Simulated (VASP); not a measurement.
VASP runs on Pt (fcc) share one base input (PBE GGA, plane waves, VASP's PBE PAW potentials (set 64)) and change the settings named in each case.

INCAR:
```
# general
SYSTEM  = Pt
PREC    = Accurate
ENCUT   = 400
LREAL   = .FALSE.
LASPH   = .TRUE.

# electronic loop
EDIFF   = 1E-6   # SCF stop (eV)
NELM    = 100   # most electronic steps
ALGO    = Normal   # blocked Davidson
LMAXMIX = 6   # l cut-off of mixed one-centre charges

# smearing
ISMEAR  = 1   # Methfessel-Paxton
SIGMA   = 0.1

# functional
GGA     = PE   # PBE

# ions
ISIF    = 2   # forces and stress, cell fixed

# output
LWAVE   = .FALSE.
LCHARG  = .FALSE.
```

KPOINTS:
```
K-points
0
Gamma
14 14 14
```

### POSCAR
```
Pt
1
    0.0000000000     1.9600000000     1.9600000000
    1.9600000000     0.0000000000     1.9600000000
    1.9600000000     1.9600000000     0.0000000000
Pt
1
Direct
  0.0000000000   0.0000000000   0.0000000000
```

POTCAR, in this order: Pt (PBE.64 set). Program: vasp_std.

```tsv
change	E(σ→0) (eV/atom)	−TS (eV)	irreducible k-points
base run	-6.0887	0.0003	104
KPOINTS 4×4×4 Monkhorst-Pack mesh	-6.0601	-0.0045	10
KPOINTS 10×10×10 Monkhorst-Pack mesh	-6.0808	-0.0002	110
KPOINTS 13×13×13 Monkhorst-Pack mesh	-6.0712	-0.0011	84
KPOINTS 14×14×14 Monkhorst-Pack mesh	-6.0800	-0.0006	280
```

Only the k-mesh changes between these rows, so the differences in energy are sampling error. They don't shrink steadily with mesh density, and even the two 14×14×14 meshes disagree by several meV per atom. An odd Monkhorst-Pack mesh contains Γ, while an even one is shifted off it and here breaks the symmetry of the fcc lattice, which leaves more irreducible k-points.

Unless said otherwise, spin-orbit coupling is left out, though it shifts the bands of the heavy elements here.

Left out are runs that ran out of time, are held back, or changed the cell or the kind of run, fixed moments of cells without a moment, rows past the twelfth, gaps on odd meshes, pressures of charged cells and columns that move by less than the noise.

The compound is Pt in the fcc structure. The cell was not relaxed at this level.
